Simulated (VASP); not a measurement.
Level of theory: LDA (Ceperley-Alder, Perdew-Zunger), VASP's LDA PAW potentials (set 64) (plane waves; VASP).

Input for VASP

**INCAR**
```
# general
SYSTEM  = Na3Bi
PREC    = Accurate
ENCUT   = 300   # plane-wave cut-off (eV)
LREAL   = .False.   # projection in real space or not
LASPH   = .True.

# electronic loop
EDIFF   = 1E-6   # SCF stop (eV)
NELM    = 100   # most electronic steps
ALGO    = Normal   # blocked Davidson
LMAXMIX = 4   # l cut-off of mixed one-centre charges

# smearing
ISMEAR  = -1
SIGMA   = 0.05   # width (eV)

# ions
ISIF    = 2

# output
LWAVE   = .False.
LCHARG  = .False.
```

POSCAR:
```
Na3Bi
5.420040
  1.0000000000   0.0000000000   0.0000000000
 -0.5000000000   0.8660253430   0.0000000000
  0.0000000000   0.0000000000   1.7810495863
Na Bi
6 2
Cart
 -0.0000005000   0.5773505173   1.6337389751
  0.5000005000   0.2886748257   0.1473106113
  0.5000005000   0.2886748257   0.7432141819
 -0.0000005000   0.5773505173   1.0378354045
  0.0000000000   0.0000000000   0.4452623966
  0.0000000000   0.0000000000   1.3357871898
  0.5000005000   0.2886748257   1.3357871898
 -0.0000005000   0.5773505173   0.4452623966
```

KPOINTS:
```
Automatic mesh
0
G
 5 5 3
```

File KPOINTS_OPT:
```
k-points along high-symmetry lines
6
Line-mode
Reciprocal
  0.000000   0.000000   0.000000 ! GAMMA
  0.500000   0.000000   0.000000 ! M

  0.500000   0.000000   0.000000 ! M
  0.333333   0.333333   0.000000 ! K

  0.333333   0.333333   0.000000 ! K
  0.000000   0.000000   0.000000 ! GAMMA

  0.000000   0.000000   0.000000 ! GAMMA
  0.000000   0.000000   0.500000 ! A

  0.000000   0.000000   0.500000 ! A
  0.500000   0.000000   0.500000 ! L

  0.500000   0.000000   0.500000 ! L
  0.333333   0.333333   0.500000 ! H

  0.333333   0.333333   0.500000 ! H
  0.000000   0.000000   0.500000 ! A

  0.500000   0.000000   0.500000 ! L
  0.500000   0.000000   0.000000 ! M

  0.333333   0.333333   0.500000 ! H
  0.333333   0.333333   0.000000 ! K
```

POTCAR, in this order: Na_pv Bi_d (LDA.64 set). Program: vasp_std.

Output

**OSZICAR**
```
       N       E                     dE             d eps       ncg     rms          rms(c)
DAV:   1     0.631087910669E+03    0.63109E+03   -0.31014E+04  1012   0.131E+03
DAV:   2     0.351123423603E+02   -0.59598E+03   -0.58889E+03   887   0.414E+02
DAV:   3    -0.202276183997E+02   -0.55340E+02   -0.53560E+02   972   0.155E+02
DAV:   4    -0.221211608850E+02   -0.18935E+01   -0.18902E+01   927   0.265E+01
DAV:   5    -0.221971347951E+02   -0.75974E-01   -0.75970E-01  1199   0.463E+00    0.339E+00
DAV:   6    -0.213337412137E+02    0.86339E+00   -0.12958E+00   915   0.521E+00    0.160E+00
DAV:   7    -0.211505326626E+02    0.18321E+00   -0.63847E-01   970   0.266E+00    0.620E-01
DAV:   8    -0.211438166523E+02    0.67160E-02   -0.64089E-02   993   0.209E+00    0.206E-01
DAV:   9    -0.211428196014E+02    0.99705E-03   -0.13187E-02   930   0.776E-01    0.918E-02
DAV:  10    -0.211427256161E+02    0.93985E-04   -0.12512E-03  1191   0.185E-01    0.189E-02
DAV:  11    -0.211427644613E+02   -0.38845E-04   -0.21560E-04   932   0.882E-02    0.134E-02
DAV:  12    -0.211427509744E+02    0.13487E-04   -0.51765E-05   940   0.518E-02    0.228E-03
DAV:  13    -0.211427509832E+02   -0.87384E-08   -0.26806E-06   687   0.805E-03
   1 F= -.21142751E+02 E0= -.21140292E+02  d E =-.491829E-02
       N       E                     dE             ncg
       N       E                     dE             ncg
       N       E                     dE             ncg
       N       E                     dE             ncg
       N       E                     dE             ncg
       N       E                     dE             ncg
```

**OUTCAR**
```
------------------------ aborting loop because EDIFF is reached ----------------------------------------
  FORCE on cell =-STRESS in cart. coord.  units (eV):
  Direction    XX          YY          ZZ          XY          YZ          ZX
  --------------------------------------------------------------------------------------
  Total       -2.0660337     -2.0660334     -2.0143283      0.0000000      0.0000000      0.0000000
  in kB      -13.4782618    -13.4782599    -13.1409498      0.0000000      0.0000000      0.0000000
  external PRESSURE =     -13.3658239 kB  Pullay stress =       0.0000000 kB
  volume of cell :      245.59
      direct lattice vectors                 reciprocal lattice vectors
     5.420040000  0.000000000  0.000000000     0.184500483  0.106521411  0.000000000
    -2.710020000  4.693892000  0.000000000     0.000000000  0.213042822  0.000000000
     0.000000000  0.000000000  9.653360000     0.000000000  0.000000000  0.103590874
  FREE ENERGIE OF THE ION-ELECTRON SYSTEM (eV)
  ---------------------------------------------------
  free  energy   TOTEN  =       -21.1427509832 eV

  energy  without entropy=      -21.1378326918  energy(sigma->0) =      -21.14029184
```
(Selected blocks of OUTCAR.)

File OUTCAR:
```
 val. band max:        1.5848869159   @ k =   0.0000   0.0000   0.0000

 cond. band min:       2.3978596526   @ k =   0.0000   0.0000   0.3333


 Fermi energy:         1.6591653114

 k-point     1 :       0.0000    0.0000    0.0000
  band No.  band energies     occupation
      1     -22.5983      2.00000
      2     -22.5956      2.00000
      3     -22.5956      2.00000
      4     -22.5922      2.00000
      5     -22.5903      2.00000
      6     -22.5903      2.00000
      7     -22.5778      2.00000
      8     -22.5778      2.00000
      9     -22.5722      2.00000
     10     -22.5722      2.00000
     11     -22.5574      2.00000
     12     -22.5512      2.00000
     13     -22.4118      2.00000
     14     -22.4107      2.00000
     15     -22.3647      2.00000
     16     -22.3647      2.00000
     17     -22.3645      2.00000
     18     -22.3645      2.00000
     19     -19.6261      2.00000
     20     -19.6246      2.00000
     21     -19.6100      2.00000
     22     -19.6099      2.00000
     23     -19.6098      2.00000
     24     -19.6098      2.00000
     25     -19.6089      2.00000
     26     -19.6089      2.00000
     27     -19.6087      2.00000
     28     -19.6087      2.00000
     29      -8.0254      2.00000
     30      -7.8916      2.00000
     31      -0.7767      2.00000
     32       1.3329      1.99707
     33       1.3336      1.99703
     34       1.4108      1.98617
     35       1.4108      1.98616
     36       1.5849      1.63086
     37       1.5849      1.63082
     38       2.9003      0.00000
     39       5.0843      0.00000
     40       5.2497      0.00000
     41       5.2497      0.00000
     42       5.7217      0.00000
     43       5.8046      0.00000

 k-point     2 :       0.2000   -0.0000    0.0000
  band No.  band energies     occupation
      1     -22.5994      2.00000
      2     -22.5981      2.00000
      3     -22.5964      2.00000
      4     -22.5910      2.00000
      5     -22.5900      2.00000
...
```

At this cut-off the stress carries a Pulay error, which pulls relaxed volumes low. Unless said otherwise, spin-orbit coupling is left out, though it shifts the bands of the heavy elements here.

The structure comes from a computed database's Na3Bi entry (P6_3/mmc); how it stands against other phases isn't given here. The cell was not relaxed at this level.
